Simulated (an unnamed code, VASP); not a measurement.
# InSe: VASP beside the unnamed code, part 2 of 2

Aim: how closely do two programs agree when they are given the same cell, functional and k mesh? The cell is taken from a series of runs on this material, whose earlier steps may have relaxed, scaled, displaced or heated it; both programs get it as it stands.

VASP 6.6.1 and the unnamed code.

So far: Set-up; VASP: zone-centre phonons, PBEsol.

### Step 3. The unnamed code: zone-centre phonons, PBEsol

Level of this step: the unnamed code beside VASP: Kohn-Sham DFT, plane waves, PBEsol (unnamed code).

The unnamed code runs on its PAW soft_1 files.

The same cell, functional and mesh now go to the unnamed code, which takes its cutoff from its data sets.

Input file input.yaml:

```yaml
crystal:
  lattice:
    - [4.1559295058, 0.0, 0.0]
    - [-2.0779647529, 3.5991405284, 0.0]
    - [0.0, 0.0, 34.09996]
  atoms:
    - { symbol: In, position: [0.3333333333, 0.6666666667, 0.3633862283] }
    - { symbol: In, position: [0.3333333333, 0.6666666667, 0.2817758188] }
    - { symbol: Se, position: [0.6666666667, 0.3333333333, 0.3983638486] }
    - { symbol: Se, position: [0.6666666667, 0.3333333333, 0.2467981985] }
  periodic: [true, true, false]
kpoints:
  mp_grid: { grid: [9, 9, 1] }
hamiltonian:
  xc: pbesol
  pseudopotentials: { kind: paw, paw: { folder: soft_1 }, xc_functional: pbe }
scf:
  occupations: { method: fixed }
output:
  eigenvalues: true
phonons:
  method: dfpt
```

The run is started by

```sh
$ dft run input.yaml --threads 4 --pin off --max-ram 16384MiB --backend cpu --events-out ev --progress --plain --runs-dir out
```

Numbers of over 12 decimals in the logs are rounded to 6 here.

What it wrote:

```text
Warning: crystal.symmetry: narrowed to the stabiliser of the run's FFT grids — unitary ops 12 → 6. A phonons.method: dfpt run fills in the rows of the dynamical matrix that it does not solve by its symmetry operations, which is exact only for operations that map its FFT grids onto themselves: filled in by any other, the frequencies could depend on the order in which like atoms are typed, or, by more than the grids' own error, on where the crystal sits among the grids' points. Excluded: 6 operations. The run can therefore solve more perturbations, solve them on more k-points, or both, and cost more. [rest of the remark cut]
Engine: dft, aarch64-unknown-linux-gnu
Pseudopotentials: kind: paw
Pseudopotential: In, paw, valence charge 13, recommended cutoff 420 eV (normal), soft_1/In.paw
Pseudopotential: Se, paw, valence charge 16, recommended cutoff 420 eV (normal), soft_1/Se.paw
Functional definition: PBEsol
  exchange = pbesol_x
  correlation = pbesol_c
Crystal: 4 atoms, lattice volume = 510.060 Å³
Basis set: ecut = 420 eV, 9839 PW (Γ), exchange–correlation on 60×60×480 points (8 copies of the dense FFT grid, shifted against one another)
Bands: 35, of which v1, the nominal top of the filled ones, is band 29 counted from 1 (28 counted from 0)
Symmetry: 12 space group operations
k-points: 25 of 81 (irreducible under 2 space group operations, time reversal used)
Non-local potential: In, projectors of the file, l = 0: 2, l = 1: 2, l = 2: 2, l = 3: 1
Non-local potential: Se, projectors of the file, l = 0: 2, l = 1: 2, l = 2: 3, l = 3: 1
PAW form: soft (Blöchl's): semilocal exchange-correlation on the pseudo side does not see the compensation charge
PAW frozen core: In, regenerated for the run's functional, and the local potential with it (the file was generated under x = pbe(κ = 0.804, μ = 0.219515), c = pbe(β = 0.066725))
PAW frozen core: Se, regenerated for the run's functional, and the local potential with it (the file was generated under x = pbe(κ = 0.804, μ = 0.219515), c = pbe(β = 0.066725))
PAW one-centre angular grid: In, 590 points (default); XC on 64 Gauss nodes
PAW one-centre angular grid: Se, 590 points (default); XC on 64 Gauss nodes
Initial density: superposition of atomic densities (neutral atoms: chi_scale 0, normalization atom)
Initial wavefunctions: pseudopotential atomic-orbital guess
Functional: x = pbesol(κ = 0.804, μ = 0.123457), c = pbesol(β = 0.046)
iter 1 solved again at ethr=3.09e-3 eV; its pass at ethr=3.10e-3 eV (dr2=1.79e0 eV) is discarded
SCF iter   1: F=—  HF=-21901.666022 eV  |F-HF|=—  |Δ(HF+E_count)|=         —  Δρ=1.38e-2  dr2=1.81e0  ethr=3.09e-3  ⟨swp⟩=1.0  Hψ=4634  notcnv=0  defer=87
preconditioner: auto → Resta (q_TF=auto, 1.899 Å⁻¹)  ε∞=1.6  [insulator: Δε(μ)=1.177 eV  Ē_g=13.415 eV  n_scr=74 (ndim 8)  ℏωp=10.1 eV  f_vac=0.738  ε∞_Penn≈1.6  vacuum switching on, ρ_ref=1.3e-2 e/Å³]
SCF iter   2: F=—  HF=-21901.247893 eV  |F-HF|=—  |Δ(HF+E_count)|=   4.18e-1  Δρ=7.00e-3  dr2=4.81e-1  ethr=3.09e-3  ⟨swp⟩=4.1  Hψ=1704  notcnv=0  defer=98
SCF iter   3: F=—  HF=-21901.185266 eV  |F-HF|=—  |Δ(HF+E_count)|=   6.26e-2  Δρ=3.76e-3  dr2=1.28e-1  ethr=8.29e-4  ⟨swp⟩=4.3  Hψ=1744  notcnv=0  defer=100
SCF iter   4: F=—  HF=-21901.168812 eV  |F-HF|=—  |Δ(HF+E_count)|=   1.65e-2  Δρ=1.54e-3  dr2=1.31e-2  ethr=2.21e-4  ⟨swp⟩=3.7  Hψ=1417  notcnv=0  defer=100
SCF iter   5: F=—  HF=-21901.167554 eV  |F-HF|=—  |Δ(HF+E_count)|=   1.26e-3  Δρ=3.52e-4  dr2=6.20e-4  ethr=2.26e-5  ⟨swp⟩=2.4  Hψ=1221  notcnv=0  defer=100
SCF iter   6: F=—  HF=-21901.167742 eV  |F-HF|=—  |Δ(HF+E_count)|=   1.88e-4  Δρ=9.33e-5  dr2=3.54e-5  ethr=1.07e-6  ⟨swp⟩=3.2  Hψ=1961  notcnv=0  defer=100
SCF iter   7: F=—  HF=-21901.167753 eV  |F-HF|=—  |Δ(HF+E_count)|=   1.08e-5  Δρ=2.84e-5  dr2=2.67e-6  ethr=6.11e-8  ⟨swp⟩=2.6  Hψ=1555  notcnv=0  defer=100
SCF iter   8: F=—  HF=-21901.167639 eV  |F-HF|=—  |Δ(HF+E_count)|=   1.14e-4  Δρ=6.34e-6  dr2=2.38e-7  ethr=4.60e-9  ⟨swp⟩=2.8  Hψ=1743  notcnv=0  defer=99
SCF iter   9: F=—  HF=-21901.167639 eV  |F-HF|=—  |Δ(HF+E_count)|=   1.20e-7  Δρ=2.55e-6  dr2=1.93e-8  ethr=4.10e-10  ⟨swp⟩=3.0  Hψ=1845  notcnv=0  defer=99
SCF iter  10: F=—  HF=-21901.167639 eV  |F-HF|=—  |Δ(HF+E_count)|=  1.38e-10  Δρ=4.73e-7  dr2=1.41e-9  ethr=3.33e-11  ⟨swp⟩=2.9  Hψ=1950  notcnv=0  defer=97
SCF iter  11: F=—  HF=-21901.167639 eV  |F-HF|=—  |Δ(HF+E_count)|=  5.31e-10  Δρ=1.33e-7  dr2=1.37e-10  ethr=2.44e-12  ⟨swp⟩=2.8  Hψ=1745  notcnv=0  defer=97
SCF iter  12: F=-21901.167639 eV  HF=-21901.167639 eV  |F-HF|=1.46e-11  |Δ(HF+E_count)|=  4.73e-11  Δρ=6.51e-8  dr2=8.30e-11  ethr=1.00e-12  ⟨swp⟩=24.9  Hψ=8069  notcnv=0
SCF 1 converged in 12 iterations: F = -21901.167639 eV  dr2 = 8.30e-11
  greatest PAW one-centre occupation: 1.000 electrons in one spin orbital (limit 2), on the Se atom at site 2 (counted from 0), in its partial waves of l = 2
DFPT response loops at Γ: preconditioner auto → none (the input reference at scf.mixing.eps_inf says where Resta's filter doesn't serve); β = 0.50; Broyden in place of MSR1
SCF converged after 12 iterations
Free energy (F): -21901.167639 eV
Harris-Foulkes:  -21901.167639 eV  (|F-HF|=1.46e-11)
Internal energy: -21901.167639 eV  (E = F + TS)
E sigma→0 (E₀):  -21901.167639 eV
Fermi energy:    -5.811739 eV
--- Per-component energies (eV) ---
  E_band       = -1637.727412
  E_kinetic    = 656.139437
  E_local      = -130780.464605  (includes V_loc(G=0)·N_el)
  E_nonlocal   = -48.159197
  E_hartree    = 64912.743787
  E_xc         = -450.504422
  E_vxc        = -357.178976  (∫ρ·V_xc dr)
  E_paw        = -12448.834287  (= ΣΔE_a)
  E_vpaw       = -933.549828  (= ΣTr[D̂ρ^β])
  E_aug_tail   = -0.000480  (compensation charges beyond the density's cutoff)
  E_ewald      = 56255.423419
  E_core_change = 2.488711  (= ΣΔE_core)
  E_smearing   = -0.000000  (= −TS)
  E_closure    = -0.000000  (closes the sum)
  Σ components = -21901.167639   (vs F -21901.167639, Δ=0.00e0)
--- Band table (eV; the first three rows and the last of 25) ---
  k-point 0: bands = [... 25 lower, -6.7530, -6.6631, -6.6631, -5.9066, -4.8435, -3.6256, -1.3883 (-1.3883°), -1.3883 (-1.3883°), ... 2 higher]
  k-point 1: bands = [... 25 lower, -7.1879, -6.8930, -6.7849, -5.8117, -4.2390, -3.1080, -1.8956, -1.2397 (-1.2397°), ... 2 higher]
  k-point 2: bands = [... 25 lower, -7.5962, -7.2101, -7.0649, -5.8820, -3.6013, -3.1600, -1.6524, -1.1036 (-1.1036°), ... 2 higher]
  k-point 24: bands = [... 25 lower, -8.2564, -8.0962, -7.3689, -6.3682, -3.0020, -2.9012, -1.9421, -0.8183, ... 2 higher]
  ° read free of the cell's end (the report's vacuum.weakly_bound_levels)
--- Phonons (Γ-DFPT): 8 representative perturbations + reference, on 25 of 81 k-points (Σ response iterations 31) ---
  ASR residual: 1.375e-4 → 0.000e0 eV/Å²; symmetrization residual: 4.039e-5 eV/Å²
  The last average, over the group as it would stand without the narrowing to the FFT grids, took up to 9.702e-6 eV/Å² of the zone centre's force constants
  ASR residual per site (eV/Å²): 4.40e-6 2.46e-5 1.37e-4 1.31e-4
  Γ frequencies (cm⁻¹): 0.00 0.00 0.00 36.09 36.09 101.51 159.78 159.78 164.09 164.09 180.08 210.78
  non-analytic LO–TO correction: not included (Born effective charges unavailable; polar crystals: no LO–TO splitting at Γ)
```

Wall time 2.3 min (4 threads of Arm Neoverse V1, shared host); peak memory 2 GiB.

The column dr2 measures how far the density is from self-consistency, as an energy; F and HF (Harris–Foulkes) agree once it is small.

### Step 4. Comparison

Known differences besides the potentials themselves: fixed occupations in the unnamed code, narrow Gaussian smearing in VASP; the unnamed code cuts the interaction across the vacuum, VASP repeats the sheet without a dipole correction; the data sets hold 58 valence electrons in the unnamed code (on its PAW soft_1 files) and 38 in VASP; the cutoff is 420 eV in the unnamed code and 500 eV in VASP; the unnamed code makes its cores anew for this functional, VASP keeps those of its PBE data sets. Total energies have different zeros and are not compared.

Compared:

| quantity | unnamed code | VASP | difference |
| --- | --- | --- | --- |
| optical mode 1 to 2 (cm⁻¹) | 36.1 | 34.9 | +1.1 |
| optical mode 3 (cm⁻¹) | 101.5 | 101.5 | +0.00 % |
| optical mode 4 to 5 (cm⁻¹) | 159.8 | 160.0 | -0.14 % |
| optical mode 6 to 7 (cm⁻¹) | 164.1 | 164.3 | -0.12 % |
| optical mode 8 (cm⁻¹) | 180.1 | 179.9 | +0.11 % |
| optical mode 9 (cm⁻¹) | 210.8 | 211.0 | -0.10 % |

Modes are paired by rising frequency, not by their patterns, so a pair may set unlike modes beside each other; they are those without the splitting of longitudinal modes. Where the cell holds vacuum, a pressure given here is an average over it and none of the material.

### Step 5. Results

* r.m.s. difference of the optical zone-centre modes, each program's sorted by frequency (zone-centre phonons, PBEsol): 0.57 cm⁻¹

In words: The r.m.s. difference of the optical zone-centre modes, each program's sorted by frequency is 0.57 cm⁻¹ (zone-centre phonons, PBEsol). The data sets hold unlike numbers of valence electrons (58 in the unnamed code and 38 in VASP), so part of the differences may come from the potentials. How closely two codes agree says nothing of how well the functional describes the real material.

[Lines on the potential files, build, host, timing and source positions are cut from VASP's logs without a mark.]

[Logs are printed without paths, hosts, clocks, repeated set-up lines and the standing remarks that a program may print on its own settings, such as how far it seeks lower states.]

[Hosts, paths, dates, database ids (printed as entryN), source tags and the programs' standing remarks are cut or masked in the printed files.]

[VASP runs that did not converge can be left out without a line of their own.]
